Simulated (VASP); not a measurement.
# SiGe2N4 (I4/mmm) in VASP: further runs, part 2 of 2

VASP 6.6.1. Earlier steps stand in the parts before.

## 3. Single point, PBE (species swapped into the ErAl4Mo2 type (I4/mmm, No. 139))

The input, INCAR:

```
PREC     = Accurate       # precision mode
ENCUT    = 520            # plane-wave cutoff, eV
EDIFF    = 1E-6           # SCF threshold, eV
ISMEAR   = 0              # smearing method
SIGMA    = 0.1            # smearing width, eV
LREAL    = False          # projectors in reciprocal space
LASPH    = True           # aspherical terms in the spheres
NELM     = 100            # most SCF steps
ALGO     = Fast           # electronic algorithm
ISIF     = 2              # what is computed and relaxed
LWAVE    = False          # write WAVECAR
LCHARG   = True           # write CHGCAR
GGA      = PE             # functional
LELF     = True           # ELF
LVHAR    = True         
NBANDS   = 35             # bands
```

The input, KPOINTS:

```
Automatic mesh
0
Gamma
  10 10 10
```

The input, POSCAR:

```
SiGe2N4
1.0
   -2.6472324614      2.6472324614      2.8370409124
    2.6472324614     -2.6472324614      2.8370409124
    2.6472324614      2.6472324614     -2.8370409124
Si Ge N
1 2 4
Direct
    0.0000000000      0.0000000000      0.0000000000
    0.7500000000      0.2500000000      0.5000000000
    0.2500000000      0.7500000000      0.5000000000
    0.2343620837      0.2343620837      0.4687241673
    0.7656379163      0.7656379163      0.5312758327
    0.2343620837      0.7656379163      0.0000000000
    0.7656379163      0.2343620837      0.0000000000
```

Potentials or basis: VASP PAW PBE potentials, release 64 (Si, Ge_d, N).

The run is started by

```console
$ cat potpaw_PBE.64/Si/POTCAR potpaw_PBE.64/Ge_d/POTCAR potpaw_PBE.64/N/POTCAR > POTCAR
$ mpirun -np 1 vasp_std > vasp.out
```

OUTCAR:

```text
PREC = Accurate
   ENCUT = 520
   EDIFF = 1E-6
   ISMEAR = 0
   LREAL = False
   LASPH = True
   NELM = 100
   ISIF = 2
   GGA = PE

 ion  position               nearest neighbor table
   1  0.000  0.000  0.000-   4 1.75   5 1.75   6 1.75   7 1.75   2 3.00   3 3.00   2 3.00   3 3.00
                             2 3.00   3 3.00   2 3.00   3 3.00
   2  0.750  0.250  0.500-   3 2.84   3 2.84   1 3.00   1 3.00   1 3.00   1 3.00
   3  0.250  0.750  0.500-   2 2.84   2 2.84   1 3.00   1 3.00   1 3.00   1 3.00
   4  0.234  0.234  0.469-   1 1.75
   5  0.766  0.766  0.531-   1 1.75
   6  0.234  0.766  0.000-   1 1.75
   7  0.766  0.234  0.000-   1 1.75

  LATTYP: Found a body centered tetragonal cell.
 ALAT       =     5.2944649228
 C/A-ratio  =     1.0717007115

  Lattice vectors:

 A1 = (  -2.6472324614,   2.6472324614,   2.8370409124)
 A2 = (   2.6472324614,  -2.6472324614,   2.8370409124)
 A3 = (   2.6472324614,   2.6472324614,  -2.8370409124)

Analysis of symmetry for initial positions (statically):
=====================================================================
 Subroutine PRICEL returns:
 Original cell was already a primitive cell.

 Routine SETGRP: Setting up the symmetry group for a
 body centered tetragonal supercell.

 Subroutine GETGRP returns: Found 16 space group operations
 (whereof 16 operations were pure point group operations)
 out of a pool of 16 trial point group operations.

The static configuration has the point symmetry D_4h.

Analysis of symmetry for dynamics (positions and initial velocities):
=====================================================================
 Subroutine PRICEL returns:
 Original cell was already a primitive cell.

 Routine SETGRP: Setting up the symmetry group for a
 body centered tetragonal supercell.

 Subroutine GETGRP returns: Found 16 space group operations
 (whereof 16 operations were pure point group operations)
 out of a pool of 16 trial point group operations.

The dynamic configuration has the point symmetry D_4h.

 Subroutine INISYM returns: Found 16 space group operations
 (whereof 16 operations are pure point group operations),
 and found     1 'primitive' translations

----------------------------------------------------------------------------------------

                                     Primitive cell

  volume of cell :      79.5261

  direct lattice vectors                    reciprocal lattice vectors
    -2.647232461  2.647232461  2.837040912     0.000000000  0.188876499  0.176239968
     2.647232461 -2.647232461  2.837040912     0.188876499  0.000000000  0.176239968
     2.647232461  2.647232461 -2.837040912     0.188876499  0.188876499  0.000000000

  length of vectors
     4.697284380  4.697284380  4.697284380     0.258330909  0.258330909  0.267111707

  position of ions in fractional coordinates (direct lattice)
     0.000000000  0.000000000  0.000000000
     0.750000000  0.250000000  0.500000000
     0.250000000  0.750000000  0.500000000
     0.234362084  0.234362084  0.468724167
     0.765637916  0.765637916  0.531275833
     0.234362084  0.765637916  0.000000000
     0.765637916  0.234362084  0.000000000

[... 40 lines left out ...]
  0.200000  0.000000 -0.000000      8.000000
  0.300000  0.000000 -0.000000      8.000000
  0.400000  0.000000 -0.000000      8.000000
  0.500000  0.000000 -0.000000      4.000000
[... 16 lines left out ...]
  0.300000  0.300000 -0.000000      8.000000
  0.400000  0.300000 -0.000000     16.000000
 [... further k-points ...]
   k-points           NKPTS =    102   k-points in BZ     NKDIM =    102   number of bands    NBANDS=     35
   number of dos      NEDOS =    301   number of ions     NIONS =      7
   total plane-waves  NPLWV =  46656
   dimension x,y,z NGX =    36 NGY =   36 NGZ =   36
   dimension x,y,z NGXF=    72 NGYF=   72 NGZF=   72
   ions per type =               1   2   4
   NGX,Y,Z   is equivalent  to a cutoff of  12.74, 12.74, 12.74 a.u.
   NGXF,Y,Z  is equivalent  to a cutoff of  25.48, 25.48, 25.48 a.u.
 SYSTEM =  unknown system
   PREC   = accura    normal or accurate (medium, high low for compatibility)
   ISTART =      0    job   : 0-new  1-cont  2-samecut
   ICHARG =      2    charge: 1-file 2-atom 10-const
   ISPIN  =      1    spin polarized calculation?
   LNONCOLLINEAR =      F non collinear calculations
   LSORBIT =      F    spin-orbit coupling
   LASPH  =      T    aspherical Exc in radial PAW
   ENCUT  =  520.0 eV  38.22 Ry    6.18 a.u.   8.73  8.73  8.73*2*pi/ulx,y,z
   NELM   =    100;   NELMIN=  2; NELMDL= -5     # of ELM steps
   EDIFF  = 0.1E-05   stopping-criterion for ELM
   LREAL  =      F    real-space projection
   EDIFFG = 0.1E-04   stopping-criterion for IOM
   NSW    =      0    number of steps for IOM
   IBRION =     -1    ionic relax: 0-MD 1-quasi-New 2-CG
   NFREE  =      0    steps in history (QN), initial steepest desc. (CG)
   ISIF   =      2    stress and relaxation
   ISYM   =      2    0-nonsym 1-usesym 2-fastsym
   POTIM  = 0.5000    time-step for ionic-motion
   TEBEG  =    0.0;   TEEND  =   0.0 temperature during run
   PSTRESS=    0.0 pullay stress
   NELECT =      52.0000    total number of electrons
   NUPDOWN=      -1.0000    fix difference up-down
   EMIN   =  10.00;   EMAX   =-10.00  energy-range for DOS
   EFERMI =   0.00;   METHOD = LEGACY
   ISMEAR =     0;   SIGMA  =   0.10  broadening in eV -4-tet -1-fermi 0-gaus
   EFERMI_NEDOS =   21; number of points for ismear=-14 and -15
   IALGO  =     68    algorithm
   IMIX   =      4    mixing-type and parameters
     AMIX     =   0.40;   BMIX     =  1.00
     AMIX_MAG =   1.60;   BMIX_MAG =  1.00
  volume/ion in A,a.u.               =      11.36        76.67
  Fermi-wavevector in a.u.,A,eV,Ry     =   1.420930  2.685168 27.470737  2.019042
  Thomas-Fermi vector in A             =   2.541793
   LORBIT       =      0    0 simple, 1 ext, 2 COOP (PROOUT), +10 PAW based schemes
   GGA     = PE    functional components
   LHFCALC =     F    Hartree Fock is set to
   AEXX    =    0.0000 exact exchange contribution
   IVDW    =     0    specifies the selected vdW correction
   LEPSILON=     F    determine dielectric tensor
   LRPA    =     F    only Hartree local field effects (RPA)
 non-spin polarized calculation
 RMM-DIIS sequential band-by-band and
 Gauss-broadening in eV      SIGMA  =   0.10
  energy-cutoff  :      520.00
  volume of cell :       79.53
 maximum number of plane-waves:      2171
   NGX = 17   NGY = 17   NGZ = 17

 number of electron      52.0000016 magnetization

 Free energy of the ion-electron system (eV)
  ---------------------------------------------------
  ext. energy  EPLUGINS =         0.00000000
  ---------------------------------------------------
  free energy    TOTEN  =       -40.72376747 eV

  energy without entropy =      -40.70484028  energy(sigma->0) =      -40.71430387

 E-fermi :   6.3016     XC(G=0): -11.4367

 val. band max:        6.3006153607   @ k =   0.1000   0.1000   0.1000
 cond. band min:       6.3027873652   @ k =  -0.2000  -0.4000   0.1000
 fundamental gap:      0.0021720044
 Fermi energy:         6.3016476284

 k-point     1 :       0.0000    0.0000    0.0000
  band No.  band energies     occupation
      1     -18.6937      2.00000
      2     -18.6558      2.00000
      3     -18.6558      2.00000
      4     -18.6153      2.00000
      5     -18.5922      2.00000
      6     -18.5921      2.00000
[... 901 lines left out ...]
     34      13.0489      0.00000
     35      14.0517      0.00000

 [... further k-points ...]

------------------------ aborting loop because EDIFF is reached ----------------------------------------

  FORCE on cell =-STRESS in cart. coord.  units (eV):
  Direction    XX          YY          ZZ          XY          YZ          ZX
  --------------------------------------------------------------------------------------
  -------------------------------------------------------------------------------------
  Total        0.0640821      0.0640821      0.0405288      0.0000000      0.0000000      0.0000000
  in kB        1.2910342      1.2910342      0.8165165      0.0000000      0.0000000      0.0000000
  external PRESSURE =       1.1328616 kB  Pullay stress =       0.0000000 kB

 VOLUME and BASIS-vectors are now :
 -----------------------------------------------------------------------------
  energy-cutoff  :      520.00
  volume of cell :       79.53
      direct lattice vectors                 reciprocal lattice vectors
    -2.647232461  2.647232461  2.837040912     0.000000000  0.188876499  0.176239968
     2.647232461 -2.647232461  2.837040912     0.188876499  0.000000000  0.176239968
     2.647232461  2.647232461 -2.837040912     0.188876499  0.188876499  0.000000000

 POSITION                                       TOTAL-FORCE (eV/Angst)
 -----------------------------------------------------------------------------------
      0.00000      0.00000      0.00000         0.000000      0.000000      0.000000
      0.00000      2.64723      1.41852         0.000000      0.000000      0.000000
      2.64723      0.00000      1.41852         0.000000      0.000000      0.000000
      1.24082      1.24082      0.00000         0.000381      0.000381      0.000000
      1.40641      1.40641      2.83704        -0.000381     -0.000381     -0.000000
      1.40641     -1.40641      2.83704        -0.000381      0.000381      0.000000
     -1.40641      1.40641      2.83704         0.000381     -0.000381      0.000000
 -----------------------------------------------------------------------------------
    total drift:                                0.000000     -0.000000      0.000000

  FREE ENERGIE OF THE ION-ELECTRON SYSTEM (eV)
  ---------------------------------------------------
  free  energy   TOTEN  =       -40.7237674703 eV

  energy  without entropy=      -40.7048402770  energy(sigma->0) =      -40.71430387
```

Run time: 4.3 min. Hardware: 1 thread of Intel Xeon Platinum 8259CL at 2.50GHz (Skylake/Cascade Lake), shared host; peak memory 0.37 GiB.

What came out:

```yaml
Free_energy: -40.7238 eV
Pressure: 0.1 GPa
Band_gap_on_the_k_mesh: none (metal or under the smearing width)
```

Levels at points of the mesh, in eV from the Fermi level:
```csv
k point,band 24,band 25,band 26,band 27,band 28,band 29
"(0.00, 0.00, 0.00)",-1.09,-1.09,0.02,0.57,0.85,2.11
"(0.50, 0.00, 0.00)",-1.40,-0.40,0.10,0.43,0.90,3.53
"(0.50, 0.50, 0.00)",-1.79,-0.98,-0.61,0.51,2.32,3.44
"(0.50, 0.50, 0.50)",-0.38,-0.15,0.50,1.27,1.58,2.71
```
